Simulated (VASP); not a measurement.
Set up this calculation in VASP 6.6.1, as the native input.

- Task: single point
- Functional: PBE
- Potentials or basis: VASP PAW PBE potentials, release 64 (K_sv, Li_sv)
- Cutoff: 520 eV
- k mesh: 6 × 6 × 1
- Occupations: gaussian, width 0.02 eV
- Spin: no spin polarisation
- Dipole correction: yes
- Further INCAR settings: ALGO = Fast; EDIFF = 1e-06; NBANDS = 13

The structure of KLi lies in POSCAR:

```
KLi
1.0
    6.2463839196      0.0000003749      0.0000000000
   -3.1231922845      5.4095269687      0.0000000000
    0.0000000000      0.0000000000     23.8000000000
K Li
1 1
Direct
    0.3333333333      0.6666666667      0.2941176471
    0.0000000000      0.0000000000      0.2941176471
```

The cell was built by a generator and needn't be a form met in nature.

The cell isn't the ideal one: species swapped into a sheet of the HgSb type.

One way to write it, as run:

INCAR

```
SYSTEM = KLi
ALGO = Fast
DIPOL = 0.5 0.5 0.294
EDIFF = 1E-6
ENCUT = 520
GGA = PE
IDIPOL = 3
ISIF = 2
ISMEAR = 0
LASPH = .TRUE.
LCHARG = .FALSE.
LDIPOL = .TRUE.
LREAL = .FALSE.
LWAVE = .FALSE.
NBANDS = 13
NELM = 100
PREC = Accurate
SIGMA = 0.02
```

KPOINTS

```
k-points
0
G
  6 6 1
  0 0 0
```

Potentials or basis: VASP PAW PBE potentials, release 64 (K_sv, Li_sv).

Run with:

```console
$ cat potpaw_PBE.64/K_sv/POTCAR potpaw_PBE.64/Li_sv/POTCAR > POTCAR
$ mpirun -np 1 vasp_std > vasp.out
```

It gave:

| Item | Value |
| --- | --- |
| Band gap on the k mesh | 0.26 eV, indirect (least direct gap 0.48 eV) |

Run time: 7.9 min on 1 thread of Intel(R) Xeon(R) Platinum 8259CL CPU @ 2.50GHz (Skylake/Cascade Lake) (shared host), peak memory 0.87 GiB.
